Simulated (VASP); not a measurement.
# KBr: screened Coulomb integrals of an active space by constrained RPA

KBr, molecule in box, 2 atoms in the cell. PBE, constrained RPA for the effective Coulomb interaction; PAW potentials K_sv_GW, Br_GW (PBE set).

Target states: HOMO-1 to LUMO+1; Empty bands asked for: 150; Cutoff of the response function (eV): 100.

## Input

INCAR.step1:
```
SYSTEM = KBr
ALGO = Normal ; EDIFF = 1E-7
ENCUT = 350 ; GGA = PE
ISMEAR = -1 ; LASPH = .True.
LCHARG = .False. ; LWAVE = .True.
NELM = 150 ; PREC = Accurate
SIGMA = 0.02
```

INCAR.step2, as INCAR.step1 but for:
```
- ALGO = Normal
- NELM = 150
+ ALGO = Exact
+ LOPTICS = .True.
+ NBANDS = 158
+ NELM = 1
```

INCAR.step3:
```
SYSTEM = KBr
ENCUT = 350
PREC = Accurate
ISMEAR = -1
SIGMA = 0.02
LASPH = .TRUE.
GGA = PE
ALGO = CRPA
NBANDS = 160
ENCUTGW = 100
PRECFOCK = Fast
LOCALIZED_BASIS = BLOCH
LWAVE = .FALSE.
LCHARG = .FALSE.
NCRPA_BANDS = 7 8 9 10
NTARGET_STATES = 7 8 9 10
```

KPOINTS:
```
k-points
0
Gamma
  1 1 1
```

POSCAR:
```
KBr
1.0
    7.9200000000      0.0000000000      0.0000000000
    0.0000000000      6.3600000000      0.0000000000
    0.0000000000      0.0000000000      6.7200000000
K Br
1 1
Direct
    0.6530618700      0.4324528300      0.5909747000
    0.3469381300      0.5675471700      0.4090253000
```

Commands (each step's output is kept before the next begins):
```
cat potpaw_PBE.64/K_sv_GW/POTCAR potpaw_PBE.64/Br_GW/POTCAR > POTCAR
cp INCAR.step1 INCAR
mpirun -np 4 vasp_std > vasp.out
cp INCAR.step2 INCAR
mpirun -np 4 vasp_std > vasp.out
cp INCAR.step3 INCAR
mpirun -np 4 vasp_std > vasp.out
```

## Result

- Screened U within a state, mean (eV): 6.50
- Screened U' between states, mean (eV): 4.82
- Screened J (eV): 0.22
- Bare U within a state, mean (eV): 9.21
- Bare U' between states, mean (eV): 6.42
- Bare J (eV): 0.27

Screened density-density integrals (eV):

| State | 1 | 2 | 3 | 4 |
|---|---|---|---|---|
| 1 | 8.04 | 7.10 | 4.20 | 4.36 |
| 2 | 7.10 | 8.13 | 4.19 | 4.35 |
| 3 | 4.20 | 4.19 | 4.89 | 4.74 |
| 4 | 4.36 | 4.35 | 4.74 | 4.96 |

Screened exchange integrals (eV):

| State | 1 | 2 | 3 | 4 |
|---|---|---|---|---|
| 1 | 8.04 | 0.49 | 0.04 | 0.04 |
| 2 | 0.49 | 8.13 | 0.03 | 0.04 |
| 3 | 0.04 | 0.03 | 4.89 | 0.69 |
| 4 | 0.04 | 0.04 | 0.69 | 4.96 |

Limits: the periodic box is only 6.36 Å wide at its narrowest and no larger one was tried.

VASP 6.6.1 took 62 s on 4 cores (Intel Xeon 6975P-C (Granite Rapids)), a shared host.
